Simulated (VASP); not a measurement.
Here is a VASP 6.6.1 calculation.

File INCAR:

```
  PREC = Accurate
  ENCUT = 520
  EDIFF = 1E-6
  ISMEAR = 1
  SIGMA = 0.1
  LREAL = False
  LASPH = True
  NELM = 120
  ALGO = Normal
  ISIF = 2
  LWAVE = False
  LCHARG = False
  LDIPOL = True
  IDIPOL = 3
  DIPOL = 0.5 0.5 0.458
  GGA = PE
  IVDW = 12
  IBRION = 2
  NSW = 90
  EDIFFG = -0.02
  KPAR = 4
```

The input KPOINTS:

```
Automatic mesh
0
Gamma
  13 13 1
```

POSCAR

```
Ti4Ag4N3
1.0
    2.9749537400      0.0000000000      0.0000000000
   -1.4874769200      2.5763856000      0.0000000000
    0.0000000000      0.0000000000     29.0359352800
Ti N Ag
4 3 4
Selective dynamics
Direct
    0.0000000000      0.0000000000      0.2066404900  F F F
    0.6666670000      0.3333330000      0.2902952800  T T T
    0.3333330000      0.6666670000      0.3739535100  T T T
    0.0000000000      0.0000000000      0.4576083000  T T T
    0.3333330000      0.6666670000      0.2484678900  T T T
    0.0000000000      0.0000000000      0.3321261200  T T T
    0.6666670000      0.3333330000      0.4157809000  T T T
    0.0000000000      0.0000000000      0.5609285400  T T T
    0.6666670000      0.3333330000      0.6384032300  T T T
    0.3333330000      0.6666670000      0.7158848200  T T T
    1.0000000000      0.0000000000      0.7933595100  T T T
```

Potentials or basis: VASP PAW PBE potentials, release 64 (Ti_sv, N, Ag).

Run with:

```bash
$ cat potpaw_PBE.64/Ti_sv/POTCAR potpaw_PBE.64/N/POTCAR potpaw_PBE.64/Ag/POTCAR > POTCAR
$ mpirun -np 4 vasp_std > vasp.out
```

Question: Predict the dispersion energy per atom.

Answer: -0.455 eV.

Question: Predict the energy gained by relaxing.

Answer: 30.9 meV/atom.

Question: Predict the band gap on the k mesh.

Answer: None (metal or under the smearing width).

Step by step:
```
step  energy change (eV)  largest force (eV/Å)  pressure (GPa)
   1              0.0000                1.1964           -3.44
   2             -0.1338                0.7717           -3.49
   3             -0.1448                0.7071           -3.44
   4             -0.2008                0.5206           -3.80
   5             -0.2218                0.4400           -4.10
   6             -0.2468                0.2701           -4.33
   7             -0.2539                0.4233           -4.50
   8             -0.2693                0.4410           -4.37
   9             -0.2719                0.5290           -4.28
  10             -0.2767                0.5995           -4.27
  11             -0.2767                0.6025           -4.27
  12             -0.2826                0.5531           -4.20
  13             -0.2903                0.3991           -3.96
  14             -0.2932                0.3732           -3.91
  15             -0.3008                0.2970           -3.75
  16             -0.3101                0.2472           -3.44
  17             -0.3053                0.3388           -2.74
  18             -0.3120                0.2636           -3.20
  19             -0.3188                0.2368           -3.07
  20             -0.3254                0.3223           -2.73
  21             -0.3315                0.2267           -2.54
  22             -0.3348                0.1824           -2.27
  23             -0.3359                0.1550           -2.24
  24             -0.3364                0.1195           -2.20
  25             -0.3373                0.0802           -2.20
  26             -0.3380                0.0889           -2.21
  27             -0.3387                0.0697           -2.23
  28             -0.3391                0.0824           -2.27
  29             -0.3392                0.0738           -2.26
  30             -0.3397                0.0180           -2.26
```

The PBE+D3(BJ) relaxation behind this (11 atoms in its input) took 30 min of wall time on 4 MPI ranks of Intel Xeon 6975P-C (Granite Rapids). The host was shared with other jobs, which can slow a run.
